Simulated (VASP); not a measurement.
Level of theory: PBE GGA, VASP's PBE PAW potentials (set 64) (plane waves; VASP 6.6.1).

VASP ran on this input.

File POSCAR:
```
TiN on Cu
58.9452320
  0.0880973375   0.0000000000   0.0000000000
 -0.0440486688   0.0762945339   0.0000000000
  0.0000000000   0.0000000000   0.5000000000
Cu N Ti
16 9 9
direct
  0.9997102880   0.9999047235   0.2546685906
  0.1665797912   0.3333645357   0.3251833286
  0.3333330000   0.1666670000   0.3954514221
  0.9995671520   0.9995406841   0.4660452716
  0.0000000000   0.5000000000   0.2546551107
  0.1666354643   0.8332142554   0.3251833286
  0.3338528596   0.6669181326   0.3955483095
  0.0000000000   0.5000000000   0.4613884149
  0.5000952765   0.9998055645   0.2546685906
  0.6667857446   0.3334202088   0.3251833286
  0.8330642730   0.1661471404   0.3955483095
  0.5004593159   0.0000264678   0.4660452716
  0.5001944355   0.5002897120   0.2546685906
  0.6666670000   0.8333330000   0.3250801060
  0.8330818674   0.6669357270   0.3955483095
  0.4999735322   0.5004328480   0.4660452716
  0.6666518564   0.1666375365   0.7388564950
  0.3333330000   0.1666670000   0.6607880788
  0.6666012876   0.4999437125   0.5783835381
  0.9999856800   0.8333481436   0.7388564950
  0.6666670000   0.8333330000   0.6607924275
  0.0000562875   0.1666575751   0.5783835381
  0.3333624635   0.5000143200   0.7388564950
  0.0000000000   0.5000000000   0.6607186477
  0.3333424249   0.8333987124   0.5783835381
  0.6666371042   0.4999888878   0.7132155884
  0.6666024901   0.1666108673   0.6198072344
  0.3333330000   0.1666670000   0.5407308435
  0.0000111122   0.1666482164   0.7132155884
  0.0000083773   0.8333975099   0.6198072344
  0.6666670000   0.8333330000   0.5406038855
  0.3333517836   0.8333628958   0.7132155884
  0.3333891327   0.4999916227   0.6198072344
  0.0000000000   0.5000000000   0.5441169949
```

### KPOINTS
```
Regular mesh
0
G
 5 5 1
```

### INCAR
```
! general
SYSTEM  = TiN on Cu
PREC    = Normal
ENCUT   = 450
LREAL   = Auto
LASPH   = T
SYMPREC = 1E-4

! electronic loop
EDIFF   = 1E-6
NELM    = 100
NELMIN  = 4
ALGO    = Normal
LMAXMIX = 4

! smearing
ISMEAR  = 1
SIGMA   = 0.1

! functional
GGA     = PE

! output
LWAVE   = F
LCHARG  = F
LORBIT  = 11
LVHAR   = T

! other
LDIPOL  = T
IDIPOL  = 3
DIPOL   = 0.5 0.5 0.5
```

POTCAR, in this order: Cu N Ti (PBE.64 set). Program: vasp_std. Read from the step before: WAVECAR.

The run wrote:

**OSZICAR**
```
       N       E                     dE             d eps       ncg     rms          rms(c)
DAV:   1    -0.224959598465E+03   -0.22496E+03   -0.26513E-02  2968   0.244E+00    0.379E-01
DAV:   2    -0.225906863440E+03   -0.94726E+00   -0.25037E+00  2632   0.245E+01    0.450E+00
DAV:   3    -0.224947596005E+03    0.95927E+00   -0.18810E+00  2496   0.184E+01    0.298E-01
DAV:   4    -0.224949129531E+03   -0.15335E-02   -0.36829E-02  2560   0.192E+00    0.943E-02
DAV:   5    -0.224949571650E+03   -0.44212E-03   -0.49353E-03  2472   0.688E-01    0.981E-02
DAV:   6    -0.224949524491E+03    0.47159E-04   -0.22267E-03  1800   0.425E-01    0.562E-02
DAV:   7    -0.224949387298E+03    0.13719E-03   -0.28382E-04  2824   0.173E-01    0.281E-02
DAV:   8    -0.224949375453E+03    0.11845E-04   -0.13249E-04  2224   0.919E-02    0.145E-02
DAV:   9    -0.224949377730E+03   -0.22768E-05   -0.50966E-05  2208   0.631E-02    0.135E-02
DAV:  10    -0.224949376841E+03    0.88858E-06   -0.87050E-06  2024   0.285E-02
   1 F= -.22494938E+03 E0= -.22495006E+03  d E =0.204574E-02
```

OUTCAR:
```
------------------------ aborting loop because EDIFF is reached ----------------------------------------
  FORCE on cell =-STRESS in cart. coord.  units (eV):
  Direction    XX          YY          ZZ          XY          YZ          ZX
  --------------------------------------------------------------------------------------
  Total        4.8920289      4.8920291      7.1155096     -0.0000050      0.0000000     -0.0000000
  in kB       11.3874726     11.3874731     16.5632033     -0.0000117      0.0000000     -0.0000000
  external PRESSURE =      13.1127163 kB  Pullay stress =       0.0000000 kB
  volume of cell :      688.29
      direct lattice vectors                 reciprocal lattice vectors
     5.192918000  0.000000000  0.000000000     0.192569958  0.111180315  0.000000000
    -2.596459000  4.497199000  0.000000000     0.000000000  0.222360629  0.000000000
     0.000000000  0.000000000 29.472616000     0.000000000  0.000000000  0.033929801
 POSITION                                       TOTAL-FORCE (eV/Angst)
 -----------------------------------------------------------------------------------
      2.59520      4.49677      7.50575        -0.011291     -0.001394      0.081976
     -0.00053      1.49921      9.58400        -0.001822     -0.001075     -0.022820
      1.29823      0.74953     11.65499         0.000000      0.000000     -0.210198
      2.59540      4.49513     13.73557         0.008256     -0.020175      0.011203
     -1.29823      2.24860      7.50535         0.000000      0.000000      0.090239
     -1.29808      3.74713      9.58400         0.001841     -0.001040     -0.022820
      0.00204      2.99926     11.65784         0.155177      0.087486     -0.358195
     -1.29823      2.24860     13.59832         0.000000      0.000000      0.160560
      0.00100      4.49632      7.50575         0.006853     -0.009081      0.081976
      2.59685      1.49946      9.58400        -0.000020      0.002115     -0.022820
      3.89464      0.74720     11.65784        -0.001824     -0.178130     -0.358195
      2.59878      0.00012     13.73557         0.013344      0.017237      0.011203
      1.29849      2.24990      7.50575         0.004438      0.010475      0.081976
      1.29823      3.74766      9.58096         0.000000      0.000000     -0.048286
      2.59445      2.99934     11.65784        -0.153353      0.090645     -0.358195
      1.29697      2.25055     13.73557        -0.021600      0.002937      0.011203
      3.02920      0.74940     21.77603         0.002747      0.004835      0.844159
      1.29823      0.74953     19.47515         0.000000      0.000000     -0.671096
      2.16352      2.24835     17.04648        -0.189171      0.003470      0.253391
      3.02909      3.74773     21.77603         0.002814     -0.004796      0.844159
      1.29823      3.74766     19.47528         0.000000      0.000000     -0.680614
     -0.43243      0.74949     17.04648         0.091580     -0.165562      0.253391
      0.43286      2.24866     21.77603        -0.005560     -0.000039      0.844159
     -1.29823      2.24860     19.47311         0.000000      0.000000     -0.538654
     -0.43287      3.74796     17.04648         0.097591      0.162092      0.253391
      2.16359      2.24855     21.02033         0.014099     -0.000806     -1.022956
      3.02901      0.74928     18.26734        -0.055182     -0.114449      1.836322
      1.29823      0.74953     15.93675         0.000000      0.000000     -0.478338
     -0.43264      0.74945     21.02033        -0.006351      0.012613     -1.022956
     -2.16384      3.74795     18.26734        -0.071524      0.105013      1.836322
      1.29823      3.74766     15.93301         0.000000      0.000000     -0.483976
     -0.43272      3.74780     21.02033        -0.007747     -0.011807     -1.022956
      0.43305      2.24856     18.26734         0.126706      0.009435      1.836322
     -1.29823      2.24860     16.03655         0.000000      0.000000     -2.008877
 -----------------------------------------------------------------------------------
    total drift:                               -0.000014      0.000032      0.005087
  FREE ENERGIE OF THE ION-ELECTRON SYSTEM (eV)
  ---------------------------------------------------
  free  energy   TOTEN  =      -224.9493768410 eV

  energy  without entropy=     -224.9514225791  energy(sigma->0) =     -224.95005875

 total charge

# of ion       s       p       d       tot
------------------------------------------
    1        0.445   0.272   9.189   9.905
    2        0.437   0.353   9.184   9.974
    3        0.446   0.362   9.171   9.980
    4        0.464   0.378   9.140   9.983
    5        0.439   0.277   9.183   9.898
    6        0.437   0.353   9.184   9.974
    7        0.449   0.373   9.171   9.993
    8        0.455   0.377   9.172  10.004
    9        0.445   0.272   9.189   9.905
   10        0.437   0.353   9.184   9.974
   11        0.449   0.373   9.171   9.993
   12        0.464   0.378   9.140   9.983
   13        0.445   0.272   9.189   9.905
   14        0.430   0.366   9.172   9.967
   15        0.449   0.373   9.171   9.993
   16        0.464   0.378   9.140   9.983
   17        1.304   2.435   0.000   3.739
   18        1.260   2.414   0.000   3.675
   19        1.268   2.492   0.000   3.760
   20        1.304   2.435   0.000   3.739
   21        1.260   2.414   0.000   3.675
   22        1.268   2.492   0.000   3.760
   23        1.304   2.435   0.000   3.739
   24        1.260   2.416   0.000   3.676
   25        1.268   2.492   0.000   3.760
   26        0.572   0.977   2.886   4.435
   27        0.493   0.897   2.756   4.146
   28        0.490   0.806   2.704   3.999
   29        0.572   0.977   2.886   4.435
   30        0.493   0.897   2.756   4.146
   31        0.489   0.803   2.703   3.995
   32        0.572   0.977   2.886   4.435
   33        0.493   0.897   2.756   4.146
   34        0.508   0.829   2.813   4.149
--------------------------------------------------
tot         23.333  35.594 171.895 230.823
```
(Selected blocks of OUTCAR.)

This is a single-point run with the atoms held fixed: its electronic loop converged, but the geometry is not relaxed, and forces reach 2.0 eV/Å.  At this cut-off the stress carries a Pulay error, which pulls relaxed volumes low.

The cell is a stack of two materials on one in-plane lattice.
